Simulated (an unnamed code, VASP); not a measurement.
# One calculation of PtBr2, two programs

Contents of INCAR:

```
SYSTEM = PtBr2
  ALGO = Normal
  EDIFF = 1E-7
  ENCUT = 520
  ISIF = 2
  ISMEAR = 0
  ISPIN = 2
  LASPH = .TRUE.
  LCHARG = .FALSE.
  LDAU = .TRUE.
  LDAUJ = 0 0
  LDAUL = 2 -1
  LDAUPRINT = 1
  LDAUTYPE = 2
  LDAUU = 3 0
  LMAXMIX = 4
  LMIXTAU = .TRUE.
  LORBIT = 11
  LREAL = .FALSE.
  LWAVE = .FALSE.
  MAGMOM = 0.5 0 0
  METAGGA = R2SCAN
  NBANDS = 23
  NELM = 60
  PREC = Accurate
  SIGMA = 0.05
```

KPOINTS

```
k-points
0
G
  5 5 4
  0 0 0
```

Contents of POSCAR:

```
PtBr2
1.0
    3.4753837400     -2.1304793700      0.0000000000
    3.4753837400      2.1304793700      0.0000000000
   -0.0034215600      0.0000000000      4.9010198600
Pt Br
1 2
Direct
    0.0000000000      0.0000000000      0.0000000000
    0.6879000000      0.6879000000      0.2889000000
    0.3121000000      0.3121000000      0.7111000000
```

Contents of input.yaml:

```yaml
crystal:
  lattice:
    - [3.47538374, -2.13047937, 0.0]
    - [3.47538374, 2.13047937, 0.0]
    - [-0.00342156, 0.0, 4.90101986]
  atoms:
    - { symbol: Pt, position: [0.0, 0.0, 0.0], spin: 0.5 }
    - { symbol: Br, position: [0.6879, 0.6879, 0.2889] }
    - { symbol: Br, position: [0.3121, 0.3121, 0.7111] }
hamiltonian:
  xc: r2scan
  pseudopotentials: { kind: paw }
  hubbard: { sites: [{ species: Pt, l: d, u_eff: 3.0 }] }
magnetization:
  spin_polarized: true
kpoints:
  mp_grid: { grid: [5, 5, 4] }
scf:
  occupations: { method: gaussian, width: 0.05 }
output:
  forces: true
  stress: true
  eigenvalues: true
```

The cell comes from a database or a generator and needn't be the stable form of this composition.

Alike in both runs: task single point; functional r2SCAN; k mesh 5 × 5 × 4; occupations gaussian, width 0.05 eV; collinear spin, ferromagnetic start; Hubbard terms Pt d U = 3 eV.

|  | VASP | unnamed code |
| --- | --- | --- |
| version | VASP 6.6.1 | unnamed code |
| potentials or method | VASP PAW PBE potentials, release 64 (Pt, Br) | unnamed-code PAW |
| plane-wave cutoff (eV) | 520 | 500 |
| valence electrons in the cell | 24 | 32 |

```csv
,VASP,unnamed code,unnamed code less VASP
gap on the k mesh at the Fermi level (eV),0.75,0.55,-0.197
least direct gap on the mesh (eV),1.09,0.90,-0.191
pressure (GPa),-0.2,-0.2,+0.03
largest component of the traceless stress (GPa),4.07,3.92,-0.149
rms of the force components (eV/Å),0.709,0.700,-0.0081
net moment per atom (μB),0.67,0.67,0.000
size of the moment on the site where the two differ most (μB),1.37,1.21,-0.157
```

Site moments also hang on the region over which each program counts them. The programs project onto different local orbitals, so the same U acts differently. Atom by atom the forces differ by 0.018 eV/Å (rms over components). The two sets of potentials don't hold the same shells in valence.

Caveats: spin-orbit coupling is left out, which moves the levels of the heavy elements; the PAW data sets were made with another functional, which shifts forces and pressure a little (VASP); an odd mesh through Γ misses points on the zone boundary, where band edges often lie (VASP); the magnetic or orbital state may not be the lowest (unnamed code); odd divisions of the mesh miss points on the zone boundary, where band edges often lie, so the gap on the mesh can be too wide (unnamed code); the PAW data sets come from PBE, with cores solved anew for the run's functional, which leaves a small shift of forces and pressure (unnamed code); forces of over 1 eV/Å show positions far from the minimum, so gaps and moduli don't describe the material at rest (unnamed code). The state reached can hang on the start; a lower one may exist.

Cost of the runs:

|  | VASP | unnamed code |
| --- | --- | --- |
| wall time | not given | 22 s |
| run on | 1 core | 2 threads |
| processor | Intel Xeon 6975P-C (Granite Rapids) | Intel Xeon Platinum 8259CL (Skylake/Cascade Lake) |
| launch command | `mpirun -np 1 vasp_std > vasp.out` | `dft run input.yaml --threads 2 --pin off --max-ram 5632MiB --backend cpu --events-out ev --progress --plain --runs-dir out` |

Each time is that of a single run on a host shared with other jobs, which can slow it. A time includes anything else that the run computed. The unnamed code was a development build. These times show the scale of the cost.
